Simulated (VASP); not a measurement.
OSZICAR of a VASP run on GaAs (zinc blende):

File OSZICAR:
```
       N       E                     dE             d eps       ncg     rms          rms(c)
DAV:   1     0.504179198920E+02    0.50418E+02   -0.60963E+03   525   0.103E+03
DAV:   2    -0.554235814454E+01   -0.55960E+02   -0.54457E+02   635   0.195E+02
DAV:   3    -0.800438357832E+01   -0.24620E+01   -0.24586E+01   605   0.429E+01
DAV:   4    -0.802677982273E+01   -0.22396E-01   -0.22394E-01   624   0.433E+00
DAV:   5    -0.802717662105E+01   -0.39680E-03   -0.39679E-03   598   0.460E-01    0.294E+00
DAV:   6    -0.782096841938E+01    0.20621E+00   -0.49766E-01   719   0.131E+01    0.167E+00
DAV:   7    -0.780722851687E+01    0.13740E-01   -0.82913E-02   796   0.317E+00    0.632E-01
DAV:   8    -0.780725071382E+01   -0.22197E-04   -0.13978E-02   565   0.135E+00    0.737E-02
DAV:   9    -0.780764678064E+01   -0.39607E-03   -0.99756E-04   603   0.424E-01    0.541E-02
DAV:  10    -0.780778191140E+01   -0.13513E-03   -0.14414E-04   630   0.963E-02    0.245E-02
DAV:  11    -0.780782385710E+01   -0.41946E-04   -0.86402E-05   565   0.951E-02    0.414E-03
DAV:  12    -0.780782419249E+01   -0.33538E-06   -0.27440E-06   597   0.171E-02
   1 F= -.78078242E+01 E0= -.78077499E+01  d E =-.148613E-03
```

Which electronic solver shows in the log?

It is blocked Davidson (ALGO = Normal, or the opening steps of other solvers). The INCAR had ALGO = Normal.

Can the final energy be trusted as converged?

Only as far as the electronic loop goes, which converged. The energy is not converged in the basis: ENCUT = 200 eV is too low for Ga with its 3d electrons in the valence (the base run has 400 eV). The loop stopped with EDIFF = 1E-6, NELM = 100 (PBE GGA, plane waves, VASP's PBE PAW potentials (set 64)).

The compound is GaAs in the zinc blende structure. The cell was not relaxed at this level. The run is one of a series of settings (ENCUT = 200 against the base run), some of them coarse on purpose.
